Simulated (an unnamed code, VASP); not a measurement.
# One calculation of CdNiSe3, two programs

```xyz
5
Lattice="4.7674 0.0000 0.0000 0.0000 4.7674 0.0000 0.0000 0.0000 4.7674" Properties=species:S:1:pos:R:3 pbc="T T T"
Cd    2.3837    2.3837    2.3837
Ni    0.0000    0.0000    0.0000
Se    2.3837    0.0000    0.0000
Se    0.0000    2.3837    0.0000
Se    0.0000    0.0000    2.3837
```

Alike in both runs: functional PBE; k mesh 8 × 8 × 8; occupations gaussian, width 0.1 eV; no spin polarisation.

The unnamed code relaxed the structure, and its values are those at the end. VASP's run is a single point on that final structure, the one shown.

```csv
,VASP,unnamed code
version,VASP 6.6.1,unnamed code
potentials or method,"VASP PAW PBE potentials, release 64 (Cd, Ni, Se)","scalar-relativistic, plane waves, PAW"
plane-wave cutoff (eV),520,420
valence electrons in the cell,40,86
```

```tsv
	VASP	unnamed code	unnamed code less VASP
gap on the k mesh at the Fermi level (eV)	none	none	-
pressure (GPa)	0.1	0.0	-0.08
```

A gap of «none» marks a metal or a gap that the smearing closes. With one functional, cell and mesh, what is left measures potentials, basis and numerics. The two sets of potentials don't hold the same shells in valence.

Caveats: the run has no spin polarisation. Spin polarisation is off, so any magnetic state and its effect on volume and gap are missing.

How long it took:

- unnamed code: 76 s of wall time on 1 thread of an Intel Xeon Platinum 8375C (Ice Lake), started by `dft run input.yaml --threads 1 --pin off --max-ram 2048MiB --backend cpu --events-out ev --progress --plain --runs-dir out`.

Each run was timed once on a host shared with other jobs, which can slow it. The unnamed code's time covers its whole relaxation, of 5 steps. The unnamed code was a development build.
